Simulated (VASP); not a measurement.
These are PBEsol GGA, VASP's PBE PAW potentials (set 64) (plane waves; VASP 6.6.1) values and carry that method's errors.

VASP ran on this input.

POSCAR:
```
TiO2
1
    5.0327500000     0.0000000000     0.0000000000
    0.0000000000     8.9864110000     0.0000000000
    0.0000000000     0.0000000000     5.3357440000
Ti O
8 16
Direct
  0.1379100000   0.3710300000   0.4025800000
  0.8620900000   0.6289700000   0.5974200000
  0.3620900000   0.6289700000   0.9025800000
  0.6379100000   0.3710300000   0.0974200000
  0.6379100000   0.1289700000   0.5974200000
  0.3620900000   0.8710300000   0.4025800000
  0.8620900000   0.8710300000   0.0974200000
  0.1379100000   0.1289700000   0.9025800000
  0.4647100000   0.2697100000   0.3899900000
  0.5352900000   0.7302900000   0.6100100000
  0.0352900000   0.7302900000   0.8899900000
  0.9647100000   0.2697100000   0.1100100000
  0.9647100000   0.2302900000   0.6100100000
  0.0352900000   0.7697100000   0.3899900000
  0.5352900000   0.7697100000   0.1100100000
  0.4647100000   0.2302900000   0.8899900000
  0.8166300000   0.0104800000   0.8511900000
  0.1833700000   0.9895200000   0.1488100000
  0.6833700000   0.9895200000   0.3511900000
  0.3166300000   0.0104800000   0.6488100000
  0.3166300000   0.4895200000   0.1488100000
  0.6833700000   0.5104800000   0.8511900000
  0.1833700000   0.5104800000   0.6488100000
  0.8166300000   0.4895200000   0.3511900000
```

### INCAR
```
# general
SYSTEM =TiO2
PREC   =Accurate
ENCUT  =200
LREAL  =Auto   # projection in real space or not
LASPH  =.TRUE.

# electronic loop
EDIFF  =1E-6   # SCF stop (eV)
NELM   =100
ALGO   =Normal   # blocked Davidson
LMAXMIX=4   # l cut-off of mixed one-centre charges

# smearing
ISMEAR =-1
SIGMA  =0.5   # width (eV)

# functional
GGA    =PS   # PBEsol

# ions
ISIF   =2

# output
LWAVE  =.FALSE.
LCHARG =.FALSE.
```

### KPOINTS
```
Automatic
0
gamma
  4 4 4
```

POTCAR, in this order: Ti_sv O (PBE.64 set). Program: vasp_std.

Problem. What will the output report for the number of irreducible k-points (NKPTS), largest plane-wave count, number of space-group operations, FFT grid (NGX, NGY, NGZ)?

Solution. 
The number of irreducible k-points (NKPTS) is 27, the largest plane-wave count is 1596 and the number of space-group operations is 8. The FFT grid (NGX, NGY, NGZ) is 24 × 42 × 28.

The structure is brookite TiO2 (Pbca) from a computed database's entry, with the cell scaled to a compressed volume. The cell was not relaxed at this level. The run is one of a series of settings (ENCUT = 200, ISMEAR = -1, SIGMA = 0.5, KPOINTS 4×4×4 Γ-centred mesh against the base run), some of them coarse on purpose.
